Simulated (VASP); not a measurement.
Wanted: the native input for a VASP 6.6.1 run.

```
Task                   : single point
Functional             : PBE
Dispersion             : D3(BJ)
Potentials or basis    : VASP PAW PBE potentials, release 64 (Si, Sn_d, Cl)
Cutoff                 : 520 eV
k mesh                 : 9 × 9 × 1
Occupations            : gaussian, width 0.02 eV
Spin                   : no spin polarisation
Dipole correction      : yes
Further INCAR settings : ALGO = Fast; EDIFF = 1e-06; NBANDS = 24
```

The structure of SiSnCl2 lies in POSCAR:

```
SiSnCl2
1.0
    4.3488462898      0.0000000000      0.0000000000
   -2.1744231449      3.7662113642      0.0000000000
    0.0000000000      0.0000000000     34.5466666624
Si Sn Cl
1 1 2
Direct
    0.3333333333      0.6666666667      0.4738279268
    0.6666666667      0.3333333333      0.4521448882
    0.3333333333      0.6666666667      0.5343654037
    0.6666666667      0.3333333333      0.3841233794
```

The cell was built by a generator and needn't be a form met in nature.

The input as run:

INCAR

```
ALGO = Fast ; DIPOL = 0.5 0.5 0.461
EDIFF = 1E-6 ; ENCUT = 520
GGA = PE ; IDIPOL = 3
ISIF = 2 ; ISMEAR = 0
IVDW = 12 ; LASPH = T
LCHARG = T ; LDIPOL = T
LELF = T ; LREAL = F
LVACPOTAV = T ; LVHAR = T
LWAVE = F ; NBANDS = 24
NELM = 100 ; PREC = Accurate
SIGMA = 0.02
```

KPOINTS

```
k-points
0
Gamma
  9 9 1
```

Potentials or basis: VASP PAW PBE potentials, release 64 (Si, Sn_d, Cl).

Run with:

```bash
$ cat potpaw_PBE.64/Si/POTCAR potpaw_PBE.64/Sn_d/POTCAR potpaw_PBE.64/Cl/POTCAR > POTCAR
$ mpirun -np 1 vasp_std > vasp.out
```

Results of the run:

| Property | Result |
| --- | --- |
| Largest force | 0.042 eV/Å |
| Band gap on the k mesh | 0.72 eV, direct |
| Dispersion energy per atom | -0.151 eV |
| Ionisation potential of the upper face | 5.54 eV |

Caveat: spin-orbit coupling is left out, which moves the levels of the heavy elements.

Wall time 10 min on 1 thread of Intel(R) Xeon(R) Platinum 8259CL CPU @ 2.50GHz (Skylake/Cascade Lake), on a shared host, peak memory 0.71 GiB.
